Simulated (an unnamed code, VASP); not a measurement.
# TiSeS in two plane-wave programs

One calculation is typed for both programs; each brings its own data sets and cutoff. How far apart do they land? The cell is taken from a series of runs on this material, whose earlier steps may have relaxed, scaled, displaced or heated it; both programs get it as it stands.

Main program and level: unnamed code; plane waves, with VASP 6.6.1 beside it; zone-centre phonons at PBEsol.

## 1. The starting structure

The cell holds 3 atoms: 1 Ti, 1 S and 1 Se. Cell: a = 3.478 Å, b = 3.478 Å, c = 30.000 Å, α = 90.0°, β = 90.0°, γ = 120.0°. Vacuum lies along c.

## 2. The unnamed code: zone-centre phonons, PBEsol

The unnamed code runs on its PAW soft_1 files.

Second derivatives magnify differences that forces hide, and they need a tight electronic threshold.

Input file input.yaml:

```yaml
crystal:
  lattice:
    - [3.4781442889, 0.0, 0.0]
    - [-1.7390721445, 3.0121613122, 0.0]
    - [0.0, 0.0, 30.0]
  atoms:
    - { symbol: Ti, position: [0.0, 0.0, 0.3354017732] }
    - { symbol: S, position: [0.3333333333, 0.6666666667, 0.379055814] }
    - { symbol: Se, position: [0.6666666667, 0.3333333333, 0.2822090794] }
  periodic: [true, true, false]
kpoints:
  mp_grid: { grid: [15, 15, 1] }
hamiltonian:
  xc: pbesol
  pseudopotentials: { kind: paw, paw: { folder: soft_1 }, xc_functional: pbe }
scf:
  occupations: { method: methfessel_paxton, width: 0.2 }
output:
  eigenvalues: true
phonons:
  method: dfpt
```

Run with:

```bash
dft run input.yaml --threads 8 --pin off --max-ram 16384MiB --backend cpu --events-out ev --progress --plain --runs-dir out
```

Numbers of over 12 decimals in the logs are rounded to 6 here.

Output:

```text
Engine: dft, x86_64-unknown-linux-gnu
Pseudopotentials: kind: paw
Pseudopotential: Ti, paw, valence charge 12, recommended cutoff 420 eV (normal), soft_1/Ti.paw
Pseudopotential: S, paw, valence charge 6, recommended cutoff 420 eV (normal), soft_1/S.paw
Pseudopotential: Se, paw, valence charge 16, recommended cutoff 420 eV (normal), soft_1/Se.paw
Functional definition: PBEsol
  exchange = pbesol_x
  correlation = pbesol_c
Crystal: 3 atoms, lattice volume = 314.302 Å³
Basis set: ecut = 420 eV, 6131 PW (Γ), exchange–correlation on 48×48×432 points (8 copies of the dense FFT grid, shifted against one another)
Bands: 21, of which v1, the nominal top of the filled ones, is band 17 counted from 1 (16 counted from 0)
Symmetry: 6 space group operations
k-points: 64 of 225 (irreducible under 2 space group operations, time reversal used)
Non-local potential: Ti, projectors of the file, l = 0: 3, l = 1: 2, l = 2: 3, l = 3: 1
Non-local potential: S, projectors of the file, l = 0: 2, l = 1: 2, l = 2: 1
Non-local potential: Se, projectors of the file, l = 0: 2, l = 1: 2, l = 2: 3, l = 3: 1
PAW form: soft (Blöchl's): semilocal exchange-correlation on the pseudo side does not see the compensation charge
PAW frozen core: Ti, regenerated for the run's functional, and the local potential with it (the file was generated under x = pbe(κ = 0.804, μ = 0.219515), c = pbe(β = 0.066725))
PAW frozen core: S, regenerated for the run's functional, and the local potential with it (the file was generated under x = pbe(κ = 0.804, μ = 0.219515), c = pbe(β = 0.066725))
PAW frozen core: Se, regenerated for the run's functional, and the local potential with it (the file was generated under x = pbe(κ = 0.804, μ = 0.219515), c = pbe(β = 0.066725))
PAW one-centre angular grid: Ti, 590 points (default); XC on 64 Gauss nodes
PAW one-centre angular grid: S, 110 points (default); XC on 64 Gauss nodes
PAW one-centre angular grid: Se, 590 points (default); XC on 64 Gauss nodes
Initial density: superposition of atomic densities (neutral atoms: chi_scale 0, normalization atom)
Initial wavefunctions: pseudopotential atomic-orbital guess
Functional: x = pbesol(κ = 0.804, μ = 0.123457), c = pbesol(β = 0.046)
SCF iter   1: F=—  HF=-8787.430940 eV  |F-HF|=—  |Δ(HF+E_count)|=         —  Δρ=2.71e-2  dr2=2.89e0  ethr=3.10e-3  ⟨swp⟩=14.5  Hψ=10809  notcnv=0
preconditioner: auto → LDOS  [insulator: Δε(μ)=0.350 eV  Ē_g=7.571 eV  σ=0.200 eV  W_gap=0.89  n_scr=16 (ndim 8)  ℏωp=8.4 eV  f_vac=0.768  D(μ)=0.20/eV (n_scr^D=2)  ε∞_Penn≈2.2  β→1.0]
SCF iter   2: F=—  HF=-8790.792859 eV  |F-HF|=—  |Δ(HF+E_count)|=    3.36e0  S|Δr|=    0.00e0  Δρ=1.03e-1  dr2=5.17e1  ethr=3.10e-3  ⟨swp⟩=5.0  Hψ=4265  notcnv=0  defer=1  recentre
SCF iter   3: F=—  HF=-8786.882507 eV  |F-HF|=—  |Δ(HF+E_count)|=    3.91e0  S|Δr|=    0.00e0  Δρ=1.59e-2  dr2=1.02e0  ethr=3.10e-3  ⟨swp⟩=4.4  Hψ=4301  notcnv=0
SCF iter   4: F=—  HF=-8786.709167 eV  |F-HF|=—  |Δ(HF+E_count)|=   1.73e-1  S|Δr|=    0.00e0  Δρ=4.75e-3  dr2=1.83e-1  ethr=2.99e-3  ⟨swp⟩=2.9  Hψ=2407  notcnv=0
SCF iter   5: F=—  HF=-8786.691411 eV  |F-HF|=—  |Δ(HF+E_count)|=   1.78e-2  S|Δr|=    0.00e0  Δρ=2.37e-3  dr2=5.81e-2  ethr=5.38e-4  ⟨swp⟩=2.9  Hψ=2214  notcnv=0
SCF iter   6: F=—  HF=-8786.684650 eV  |F-HF|=—  |Δ(HF+E_count)|=   6.76e-3  S|Δr|=    0.00e0  Δρ=6.25e-4  dr2=2.08e-3  ethr=1.71e-4  ⟨swp⟩=2.6  Hψ=1971  notcnv=0
SCF iter   7: F=—  HF=-8786.684113 eV  |F-HF|=—  |Δ(HF+E_count)|=   5.37e-4  S|Δr|=    0.00e0  Δρ=1.21e-4  dr2=2.35e-4  ethr=6.12e-6  ⟨swp⟩=3.3  Hψ=2693  notcnv=0
SCF iter   8: F=—  HF=-8786.684100 eV  |F-HF|=—  |Δ(HF+E_count)|=   1.34e-5  S|Δr|=    0.00e0  Δρ=3.24e-5  dr2=9.75e-6  ethr=6.91e-7  ⟨swp⟩=2.4  Hψ=2016  notcnv=0
SCF iter   9: F=—  HF=-8786.684107 eV  |F-HF|=—  |Δ(HF+E_count)|=   6.53e-6  S|Δr|=    0.00e0  Δρ=9.41e-6  dr2=1.10e-6  ethr=2.87e-8  ⟨swp⟩=3.3  Hψ=2764  notcnv=0
SCF iter  10: F=—  HF=-8786.684160 eV  |F-HF|=—  |Δ(HF+E_count)|=   5.39e-5  S|Δr|=    0.00e0  Δρ=4.09e-6  dr2=1.70e-7  ethr=3.22e-9  ⟨swp⟩=3.1  Hψ=2713  notcnv=0
SCF iter  11: F=—  HF=-8786.684160 eV  |F-HF|=—  |Δ(HF+E_count)|=   3.86e-8  S|Δr|=    0.00e0  Δρ=1.24e-6  dr2=1.98e-8  ethr=5.00e-10  ⟨swp⟩=2.3  Hψ=1856  notcnv=0
SCF iter  12: F=—  HF=-8786.684160 eV  |F-HF|=—  |Δ(HF+E_count)|=   2.79e-9  S|Δr|=    0.00e0  Δρ=2.40e-7  dr2=4.04e-10  ethr=5.84e-11  ⟨swp⟩=2.9  Hψ=2065  notcnv=0
SCF iter  13: F=—  HF=-8786.684160 eV  |F-HF|=—  |Δ(HF+E_count)|=   1.50e-9  S|Δr|=    0.00e0  Δρ=6.75e-8  dr2=1.90e-11  ethr=1.19e-12  ⟨swp⟩=3.6  Hψ=2934  notcnv=0
SCF iter  14: F=-8786.684160 eV  HF=-8786.684160 eV  |F-HF|=1.46e-11  |Δ(HF+E_count)|=  4.40e-10  S|Δr|=    0.00e0  Δρ=1.51e-8  dr2=4.43e-13  ethr=1.00e-12  ⟨swp⟩=13.0  Hψ=9571  notcnv=0
SCF 1 converged in 14 iterations: F = -8786.684160 eV  dr2 = 4.43e-13
  greatest PAW one-centre occupation: 1.000 electrons in one spin orbital (limit 2), on the Se atom at site 2 (counted from 0), in its partial waves of l = 2
DFPT response loops at Γ: preconditioner auto → none (partly filled bands, converged f_vac=0.777); β = 0.50; Broyden in place of MSR1
SCF converged after 14 iterations
Stability not checked: this state was not tested for a lower state beside it, because cold or Methfessel-Paxton smearing, or corrected tetrahedra, fill the levels in a way that the test cannot read (fill_not_monotonic; see scf.lower_state_search)
Free energy (F): -8786.684160 eV
Harris-Foulkes:  -8786.684160 eV  (|F-HF|=1.46e-11)
Internal energy: -8786.687139 eV  (E = F + TS)
E sigma→0 (E₀):  -8786.684905 eV
Entropy (-TS):   0.002979 eV (0.993 meV/atom)
Fermi energy:    -5.472453 eV
Step filling:    the computed levels leave a gap of 0.0000 eV = 0.0 smearing widths at the electron count; against every level under it full and every level over it empty, smearing changes F+E_penalty+E_count by +0.475 meV and its σ→0 estimate by -0.269 meV
--- Per-component energies (eV) ---
  E_band       = -1060.295615
  E_kinetic    = 495.083844
  E_local      = -64740.770909  (includes V_loc(G=0)·N_el)
  E_nonlocal   = -257.475705
  E_hartree    = 32065.562720
  E_xc         = -287.810611
  E_vxc        = -317.798488  (∫ρ·V_xc dr)
  E_paw        = -3694.647063  (= ΣΔE_a)
  E_vpaw       = -370.459371  (= ΣTr[D̂ρ^β])
  E_aug_tail   = -0.000439  (compensation charges beyond the density's cutoff)
  E_ewald      = 27632.161237
  E_core_change = 1.209786  (= ΣΔE_core)
  E_smearing   = 0.002979  (= −TS)
  E_closure    = 0.000000  (closes the sum)
  Σ components = -8786.684160   (vs F -8786.684160, Δ=0.00e0)
--- Band table (eV; the first three rows and the last of 64) ---
  k-point 0: bands = [... 13 lower, -8.3247, -6.9738, -5.1804, -5.1804, -5.1164, -5.1164, -4.4506, -1.8557]
  k-point 1: bands = [... 13 lower, -8.3096, -6.8402, -5.7895, -5.5844, -4.9278, -4.7271, -4.2981, -2.1108]
  k-point 2: bands = [... 13 lower, -8.2713, -6.7737, -6.5123, -5.9852, -4.9553, -4.3784, -4.0885, -2.5477]
  k-point 63: bands = [... 13 lower, -8.6152, -8.4328, -7.8314, -7.1832, -4.7128, -4.1284, -3.9447, -2.7994]
--- Phonons (Γ-DFPT): 6 representative perturbations + reference, on 64 of 225 k-points (Σ response iterations 26) ---
  k mesh reduced under 2 symmetry operations, with k and −k counted as one. Each operation leaves every solved perturbation unchanged. A smaller set is not used because it would not reduce the number of displacements times k-points to solve
  ASR residual: 4.311e-5 → 0.000e0 eV/Å²; symmetrization residual: 3.016e-5 eV/Å²
  ASR residual per site (eV/Å²): 4.31e-5 3.70e-5 1.38e-5
  Γ frequencies (cm⁻¹): 0.00 0.00 0.00 132.05 132.05 231.96 231.96 241.81 353.03
  non-analytic LO–TO correction: not included (Born effective charges unavailable; polar crystals: no LO–TO splitting at Γ)
```

Wall time 36 s (8 threads of Intel Xeon Platinum 8581C at 2.10GHz (Emerald Rapids), shared host); peak memory 2 GiB.

Reading the cycles: dr2 is the Hartree energy of the density residual (eV), the measure of convergence; HF is the Harris–Foulkes estimate of the energy, which meets the free energy F at convergence.

(Part 1 of 2 ends here.)

[Lines on the potential files, build, host, timing and source positions are cut from VASP's logs without a mark.]

[Logs are printed without paths, hosts, clocks, repeated set-up lines and the standing remarks that a program may print on its own settings, such as how far it seeks lower states.]

[Hosts, paths, dates, database ids (printed as entryN), source tags and the programs' standing remarks are cut or masked in the printed files.]
